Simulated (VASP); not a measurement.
Data:

```xyz
2
Lattice="0.0000 2.9861 2.9861 2.9861 0.0000 2.9861 2.9861 2.9861 0.0000" Properties=species:S:1:pos:R:3 pbc="T T T"
Pb     0.0000     0.0000     0.0000
S      2.9861     2.9861     2.9861
```

All values below come from r2SCAN meta-GGA, VASP's PBE PAW potentials (set 64) (plane waves; VASP). Run with 400 eV cut-off, 9×9×9 Γ-centred mesh, tetrahedra with Blöchl corrections, potentials Pb_d S.

Task: The job: PbS (rock salt), 2 atoms, r2SCAN, static run followed by bands along high-symmetry lines (six segments of 10 k-points each), 400 eV, 9×9×9 Γ-centred mesh. Roughly how much core time does it take on a busy server core?

Result: About 4 core-minutes (one run on a shared machine, a rough figure). It had 35 irreducible k-points, 14 bands, up to 981 plane waves and 21 electronic steps.

The compound is PbS in the rock salt structure. It was relaxed first.
